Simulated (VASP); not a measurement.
**BP (space group P6_3mc): computed properties**

All values below come from r2SCAN meta-GGA, VASP's PBE PAW potentials (set 64) (plane waves; VASP).

| Quantity | Value |
|---|---|
| space group | P6_3mc (186) |
| cell | a = b = 3.188 Å, c = 5.289 Å, α = β = 90.00°, γ = 120.00° |
| volume per atom | 11.64 Å^3/atom |
| band gap (over mesh and band path) | 1.21 eV |
| smallest direct gap (over mesh and band path) | 2.94 eV |
| Hill bulk modulus | 171 GPa |
| Hill shear modulus | 176 GPa |
| Poisson's ratio | 0.117 |
| band-edge character | indirect, Γ to K |
| density | 2.98 g/cm³ |
| optical Γ-point spectrum | 224 (×2), 522, 773, 773 (×2), 808, 818 (×2) cm⁻¹ |
| C11 | 431 GPa |
| C12 | 58.0 GPa |
| C13 | 19.4 GPa |
| C33 | 482 GPa |
| C44 | 145 GPa |
| C66 | 186 GPa |

```yaml
crystal:
  lattice:
    - [3.18837, 0.00000, 0.00000]
    - [-1.59418, 2.76121, 0.00000]
    - [0.00000, 0.00000, 5.28905]
  atoms:
    - { symbol: B, position: [0.66667, 0.33333, 0.50037] }
    - { symbol: B, position: [0.33333, 0.66667, 0.00037] }
    - { symbol: P, position: [0.66667, 0.33333, 0.87463] }
    - { symbol: P, position: [0.33333, 0.66667, 0.37463] }
```

The structure comes from a computed database's BP entry (P6_3mc); how it stands against other phases isn't given here. It was relaxed first. Symmetry was kept, so distortions that lower it aren't found.
